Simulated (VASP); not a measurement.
Here is the system:

```
CELL_PARAMETERS angstrom
      1.59215     0.91923     6.48210
     -1.59215     0.91923     6.48210
      0.00000    -1.83846     6.48210
ATOMIC_POSITIONS crystal
  Mo 0.96010 0.02272 0.99786
  S  0.43629 0.43559 0.38079
  S  0.26963 0.20772 0.28737
```

Level of theory: PBE GGA, VASP's PBE PAW potentials (set 64) (plane waves; VASP). Settings: 300 eV cut-off, 7×7×7 Γ-centred mesh, Fermi-Dirac smearing of 0.050 eV, potentials Mo_sv S.

At this cut-off the stress carries a Pulay error, which pulls relaxed volumes low.

**Question.** Give the force on each atom (eV/Å).

**Answer.** 
| atom | Fx | Fy | Fz |
|---|---|---|---|
| Mo1 | 2.897 | -0.188 | 5.276 |
| S2 | -0.686 | -0.500 | -2.113 |
| S3 | -2.210 | 0.688 | -3.163 |

**Question.** Give the stress tensor in GPa (positive for a compressed cell).

**Answer.** 
```
 1.42   4.17   5.20
 4.17   5.12  -5.07
 5.20  -5.07   2.39
```
The pressure is its mean diagonal, 2.98 GPa.

The structure comes from a computed database's MoS2 entry; how it stands against other phases isn't given here. The cell was not relaxed at this level.
